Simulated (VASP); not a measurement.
Calculation: PBE GGA, VASP's PBE PAW potentials (set 64) (plane waves; VASP 6.6.1).

The input files of a VASP run:

File POSCAR:
```
V
1
   -1.5464830000     1.5425200000     1.5024300000
    1.5464830000    -1.5425200000     1.5024300000
    1.5464830000     1.5425200000    -1.5024300000
V
1
Direct
  0.0000000000   0.0000000000   0.0000000000
```

### INCAR
```
# general
SYSTEM  = V
PREC    = Accurate
ENCUT   = 400
LREAL   = .FALSE.
LASPH   = .TRUE.

# electronic loop
EDIFF   = 1E-6
NELM    = 100
ALGO    = VeryFast
LMAXMIX = 4

# smearing
ISMEAR  = 1
SIGMA   = 0.1

# functional
GGA     = PE

# ions
ISIF    = 2

# output
LWAVE   = .FALSE.
LCHARG  = .FALSE.
```

**KPOINTS**
```
Automatic mesh
0
Gamma
15 15 15
0 0 0
```

POTCAR, in this order: V_sv (PBE.64 set). Program: vasp_std.

Output of the run:

File OSZICAR:
```
       N       E                     dE             d eps       ncg     rms          rms(c)
RMM:   1     0.917771586555E+02    0.91777E+02   -0.47282E+03  5120   0.100E+03
RMM:   2    -0.242381499922E+02   -0.11602E+03   -0.14605E+03  5120   0.362E+02
RMM:   3    -0.698545806493E+01    0.17253E+02   -0.12066E+02  5120   0.144E+02
RMM:   4    -0.966403097546E+01   -0.26786E+01   -0.15799E+01  5120   0.577E+01
RMM:   5    -0.102948604638E+02   -0.63083E+00   -0.40007E+00  5120   0.283E+01
RMM:   6    -0.104286037478E+02   -0.13374E+00   -0.10312E+00  5120   0.140E+01
RMM:   7    -0.104582216639E+02   -0.29618E-01   -0.26652E-01  5120   0.709E+00
RMM:   8    -0.104650125598E+02   -0.67909E-02   -0.67400E-02  5120   0.363E+00
RMM:   9    -0.104674038828E+02   -0.23913E-02   -0.24101E-02 12536   0.190E+00
RMM:  10    -0.104676511974E+02   -0.24731E-03   -0.23531E-03 11894   0.542E-01
RMM:  11    -0.104676656403E+02   -0.14443E-04   -0.15731E-04 11293   0.175E-01
RMM:  12    -0.104676687073E+02   -0.30669E-05   -0.32012E-05 11048   0.708E-02    0.168E+01
RMM:  13    -0.898731698522E+01    0.14804E+01   -0.64208E+00 20480   0.318E+01    0.134E+00
RMM:  14    -0.896991872526E+01    0.17398E-01   -0.34340E-02 20413   0.248E+00    0.842E-01
RMM:  15    -0.896107132214E+01    0.88474E-02   -0.68276E-03 20142   0.128E+00    0.842E-02
RMM:  16    -0.896113406296E+01   -0.62741E-04   -0.64711E-05 11874   0.110E-01    0.303E-02
RMM:  17    -0.896114058724E+01   -0.65243E-05   -0.11811E-05 10335   0.494E-02    0.455E-03
RMM:  18    -0.896114045978E+01    0.12746E-06   -0.21379E-06  6067   0.265E-02
   1 F= -.89611405E+01 E0= -.89614600E+01  d E =0.958769E-03
```

**OUTCAR**
```
------------------------ aborting loop because EDIFF is reached ----------------------------------------
  FORCE on cell =-STRESS in cart. coord.  units (eV):
  Direction    XX          YY          ZZ          XY          YZ          ZX
  --------------------------------------------------------------------------------------
  Total       -1.1608035     -1.1285487     -0.8505624      0.0000000     -0.0000000      0.0000000
  in kB     -129.7296095   -126.1248601    -95.0575383      0.0000000     -0.0000000      0.0000000
  external PRESSURE =    -116.9706693 kB  Pullay stress =       0.0000000 kB
  volume of cell :       14.34
      direct lattice vectors                 reciprocal lattice vectors
    -1.546483000  1.542520000  1.502430000     0.000000000  0.324144906  0.332794207
     1.546483000 -1.542520000  1.502430000     0.323314256  0.000000000  0.332794207
     1.546483000  1.542520000 -1.502430000     0.323314256  0.324144906  0.000000000
 POSITION                                       TOTAL-FORCE (eV/Angst)
 -----------------------------------------------------------------------------------
      0.00000      0.00000      0.00000        -0.000000     -0.000000     -0.000000
 -----------------------------------------------------------------------------------
    total drift:                                0.000000     -0.000000      0.000000
  FREE ENERGIE OF THE ION-ELECTRON SYSTEM (eV)
  ---------------------------------------------------
  free  energy   TOTEN  =        -8.9611404598 eV

  energy  without entropy=       -8.9620992290  energy(sigma->0) =       -8.96146005
```
(Selected blocks of OUTCAR.)

The crystal is bcc V with its lattice strained to a body-centred orthorhombic cell (Immm). The cell was not relaxed at this level. The run is one of a series of settings (ALGO = VeryFast against the base run), some of them coarse on purpose. The run is not spin-polarised, so no magnetic state was tried.
